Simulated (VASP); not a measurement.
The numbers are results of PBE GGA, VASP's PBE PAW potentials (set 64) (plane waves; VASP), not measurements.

A VASP calculation is set up with these files.

POSCAR:
```
MoTe2 bilayer
1
    3.5549288672     0.0000000000     0.0000000000
   -1.7774644337     3.0786584024    -0.0000000000
    0.0000000000     0.0000000000    28.5576278736
Te Mo
4 2
Direct
  0.3333330000   0.6666670000   0.4319367254
  0.3333330000   0.6666670000   0.3052649650
  0.6666670000   0.3333330000   0.6947350350
  0.6666670000   0.3333330000   0.5680632746
  0.6666670000   0.3333330000   0.3685607753
  0.3333330000   0.6666670000   0.6314392247
```

**INCAR**
```
LASPH=.TRUE.   # aspherical one-centre terms
SIGMA=0.05
LMAXMIX=4   # l cut-off of mixed one-centre charges
ALGO=Normal   # blocked Davidson
LWAVE=.FALSE.
EDIFF=1E-6   # SCF stop (eV)
LCHARG=.FALSE.
NELMIN=4
ENCUT=400   # plane-wave cut-off (eV)
PREC=Normal
ISMEAR=0
GGA=PE   # PBE
LREAL=.FALSE.   # projection in real space or not
LORBIT=11
NELM=100   # most electronic steps
SYSTEM=MoTe2 bilayer
LVHAR=.TRUE.
```

KPOINTS:
```
kpoints
0
gamma
  12 12 1
```

POTCAR, in this order: Te Mo_sv (PBE.64 set). Program: vasp_std. Read from the step before: WAVECAR.

Output

File OSZICAR:
```
       N       E                     dE             d eps       ncg     rms          rms(c)
DAV:   1    -0.360578314242E+02   -0.36058E+02   -0.13293E-03  1176   0.323E-01    0.907E-04
DAV:   2    -0.360578314147E+02    0.95251E-08   -0.25632E-07   928   0.273E-03    0.540E-04
DAV:   3    -0.360578314283E+02   -0.13577E-07   -0.37026E-08   715   0.116E-03    0.277E-04
DAV:   4    -0.360578314579E+02   -0.29657E-07   -0.10538E-08   652   0.612E-04
   1 F= -.36057831E+02 E0= -.36057831E+02  d E =-.110179E-30
```

**OUTCAR**
```
------------------------ aborting loop because EDIFF is reached ----------------------------------------
  FORCE on cell =-STRESS in cart. coord.  units (eV):
  Direction    XX          YY          ZZ          XY          YZ          ZX
  --------------------------------------------------------------------------------------
  Total       -0.1591097     -0.1591096     -0.1011894      0.0000000      0.0000000      0.0000000
  in kB       -0.8156290     -0.8156288     -0.5187175      0.0000000      0.0000000      0.0000000
  external PRESSURE =      -0.7166584 kB  Pullay stress =       0.0000000 kB
  volume of cell :      312.55
      direct lattice vectors                 reciprocal lattice vectors
     3.554928867  0.000000000  0.000000000     0.281299581  0.162408405  0.000000000
    -1.777464434  3.078658402  0.000000000     0.000000000  0.324816810  0.000000000
     0.000000000  0.000000000 28.557627874     0.000000000  0.000000000  0.035016914
 POSITION                                       TOTAL-FORCE (eV/Angst)
 -----------------------------------------------------------------------------------
     -0.00000      2.05244     12.33509        -0.000000      0.000000     -0.000608
     -0.00000      2.05244      8.71764        -0.000000      0.000000     -0.014573
      1.77747      1.02622     19.83998         0.000000      0.000000      0.014573
      1.77747      1.02622     16.22254        -0.000000      0.000000      0.000608
      1.77747      1.02622     10.52522        -0.000000     -0.000000      0.006627
     -0.00000      2.05244     18.03241         0.000000      0.000000     -0.006627
 -----------------------------------------------------------------------------------
    total drift:                                0.000000     -0.000000      0.000000
  FREE ENERGIE OF THE ION-ELECTRON SYSTEM (eV)
  ---------------------------------------------------
  free  energy   TOTEN  =       -36.0578314579 eV

  energy  without entropy=      -36.0578314579  energy(sigma->0) =      -36.05783146

 total charge

# of ion       s       p       d       tot
------------------------------------------
    1        1.384   1.971   0.059   3.414
    2        1.383   1.974   0.058   3.416
    3        1.383   1.974   0.058   3.416
    4        1.384   1.971   0.059   3.414
    5        2.250   6.141   3.956  12.348
    6        2.250   6.141   3.956  12.348
--------------------------------------------------
tot         10.036  20.173   8.147  38.356
```
(Selected blocks of OUTCAR.)

The cell is a sheet with vacuum, built from MoTe2 (2H layered).
